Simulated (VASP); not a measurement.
Enthalpies of hypothetical ordered SiGe started in several structure types, each of which keeps its space group, in meV/atom over the wurtzite form. Real SiGe is a disordered alloy with the diamond structure, which is not among them. The numbers are results of PBEsol GGA, VASP's PBE PAW potentials (set 64) (plane waves; VASP), not measurements.

```
P (GPa)  wurtzite  CsCl type  NiAs type
-------  --------  ---------  ---------
5               0        226        135
10              0         89         31
20              0       -166       -163
30              0       -400       -340
45              0       -731       -593
```

Q: Which of these forms is stable at each pressure?

A: The wurtzite form is lowest at 5 and 10 GPa; NiAs type takes over from wurtzite near 12 GPa; CsCl type takes over from NiAs type at roughly 20 GPa, where the two are too close to call, and is clearly lowest at 30 and 45 GPa (by linear interpolation, static lattice, among these forms alone).

Structures that changed their space group on the way are left out.
